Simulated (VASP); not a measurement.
Computed with PBE GGA, VASP's PBE PAW potentials (set 64) (plane waves; VASP).

VASP ran on this input.

INCAR:
```
ALGO = Normal
EDIFF = 1E-6
ENCUT = 300
GGA = PE
ISIF = 2
ISMEAR = 0
LASPH = .TRUE.
LCHARG = .FALSE.
LREAL = .FALSE.
LWAVE = .FALSE.
NELM = 100
PREC = Accurate
SIGMA = 0.1
SYSTEM = Ca
```

File POSCAR:
```
Ca
1
    0.0000000000     2.8333030000     2.8333030000
    2.8333030000     0.0000000000     2.8333030000
    2.8333030000     2.8333030000     0.0000000000
Ca
1
Direct
  0.0000000000   0.0000000000   0.0000000000
```

**KPOINTS**
```
Automatic mesh
0
Gamma
10 10 10
0 0 0
```

POTCAR, in this order: Ca_sv (PBE.64 set). Program: vasp_std.

The resulting files:

### OUTCAR
```
 ion  position               nearest neighbor table
   1  0.000  0.000  0.000-
  LATTYP: Found a face centered cubic cell.
 ALAT       =     5.6666060000
 Subroutine PRICEL returns:
 Original cell was already a primitive cell.
 Subroutine GETGRP returns: Found 48 space group operations
The static configuration has the point symmetry O_h .
The dynamic configuration has the point symmetry O_h .
 Subroutine INISYM returns: Found 48 space group operations
 Subroutine IBZKPT returns following result:
 Found     47 irreducible k-points:

 Following reciprocal coordinates:
            Coordinates               Weight
  0.000000  0.000000  0.000000      1.000000
  0.100000  0.000000  0.000000      8.000000
  0.200000  0.000000  0.000000      8.000000
  0.300000  0.000000  0.000000      8.000000
  0.400000  0.000000  0.000000      8.000000
  0.500000  0.000000  0.000000      4.000000
  0.100000  0.100000  0.000000      6.000000
  0.200000  0.100000  0.000000     24.000000
  0.300000  0.100000  0.000000     24.000000
  0.400000  0.100000  0.000000     24.000000
...
```

### OSZICAR
```
       N       E                     dE             d eps       ncg     rms          rms(c)
DAV:   1     0.420233525541E+02    0.42023E+02   -0.38716E+03   854   0.668E+02
DAV:   2    -0.101540409121E+01   -0.43039E+02   -0.42858E+02   903   0.181E+02
DAV:   3    -0.191114261792E+01   -0.89574E+00   -0.89104E+00  1361   0.254E+01
DAV:   4    -0.192960020995E+01   -0.18458E-01   -0.18449E-01  1216   0.307E+00
DAV:   5    -0.192992150029E+01   -0.32129E-03   -0.32078E-03  1432   0.247E-01    0.221E+00
DAV:   6    -0.192769689222E+01    0.22246E-02   -0.11285E-02  1043   0.124E+00    0.136E+00
DAV:   7    -0.192974623598E+01   -0.20493E-02   -0.13761E-02  1042   0.145E+00    0.988E-02
DAV:   8    -0.192935477539E+01    0.39146E-03   -0.22631E-03  1011   0.499E-01    0.195E-02
DAV:   9    -0.192937232782E+01   -0.17552E-04   -0.15914E-04  1308   0.776E-02    0.106E-02
DAV:  10    -0.192937352923E+01   -0.12014E-05   -0.16445E-05  1097   0.478E-02    0.425E-03
DAV:  11    -0.192937320084E+01    0.32839E-06   -0.13680E-06  1193   0.138E-02
   1 F= -.19293732E+01 E0= -.19262362E+01  d E =-.627395E-02
```

### OUTCAR
```
------------------------ aborting loop because EDIFF is reached ----------------------------------------
  FORCE on cell =-STRESS in cart. coord.  units (eV):
  Direction    XX          YY          ZZ          XY          YZ          ZX
  --------------------------------------------------------------------------------------
  Total       -0.3729108     -0.3729108     -0.3729108      0.0000000      0.0000000     -0.0000000
  in kB      -13.1342858    -13.1342858    -13.1342858      0.0000000      0.0000000     -0.0000000
  external PRESSURE =     -13.1342858 kB  Pullay stress =       0.0000000 kB
  volume of cell :       45.49
      direct lattice vectors                 reciprocal lattice vectors
     0.000000000  2.833303000  2.833303000    -0.176472478  0.176472478  0.176472478
     2.833303000  0.000000000  2.833303000     0.176472478 -0.176472478  0.176472478
     2.833303000  2.833303000  0.000000000     0.176472478  0.176472478 -0.176472478
 POSITION                                       TOTAL-FORCE (eV/Angst)
 -----------------------------------------------------------------------------------
      0.00000      0.00000      0.00000         0.000000      0.000000     -0.000000
 -----------------------------------------------------------------------------------
    total drift:                               -0.000000      0.000000     -0.000000
  FREE ENERGIE OF THE ION-ELECTRON SYSTEM (eV)
  ---------------------------------------------------
  free  energy   TOTEN  =        -1.9293732008 eV

  energy  without entropy=       -1.9230992548  energy(sigma->0) =       -1.92623623
```
(Selected blocks of OUTCAR.)

At this cut-off the stress carries a Pulay error, which pulls relaxed volumes low.

The structure comes from a computed database's Ca entry; how it stands against other phases isn't given here. The cell was scaled from that entry's and not relaxed at this level; the negative pressure means that it would shrink if relaxed. The run is one of a series of settings (SIGMA = 0.1 against the base run), some of them coarse on purpose.
